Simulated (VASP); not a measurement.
Computed with PBE GGA, VASP's PBE PAW potentials (set 64) (plane waves; VASP).

VASP ran on this input.

INCAR:
```
# general
SYSTEM  = InP
PREC    = Accurate
ENCUT   = 400
LREAL   = .FALSE.
LASPH   = .TRUE.

# electronic loop
EDIFF   = 1E-8
NELM    = 100
ALGO    = Normal
LMAXMIX = 4

# smearing
ISMEAR  = 0
SIGMA   = 0.05

# functional
GGA     = PE

# ions
IBRION  = 1
NSW     = 30
ISIF    = 2
EDIFFG  = -0.001

# output
LWAVE   = .FALSE.
LCHARG  = .FALSE.
```

File POSCAR:
```
InP
1
    0.0000000000     3.0363804616     3.0363804616
    3.0363804616     0.0000000000     3.0363804616
    3.0363804616     3.0363804616     0.0000000000
In P
1 1
Direct
  0.0000000000   0.0000000000   0.0000000000
  0.2500000000   0.2500000000   0.2500000000
```

File KPOINTS:
```
Regular mesh
0
gamma
7 7 7
```

POTCAR, in this order: In_d P (PBE.64 set). Program: vasp_std.

What will the output report for the number of irreducible k-points (NKPTS), largest plane-wave count, number of space-group operations, FFT grid (NGX, NGY, NGZ)?

```json
{
  "number of irreducible k-points (NKPTS)": "20",
  "largest_plane_wave_count": "1024",
  "number_of_space_group_operations": "24",
  "FFT grid (NGX, NGY, NGZ)": "28 × 28 × 28"
}
```

The compound is InP in the zinc blende structure. This cell is one point of a volume scan, at 1.06 of the reference volume.
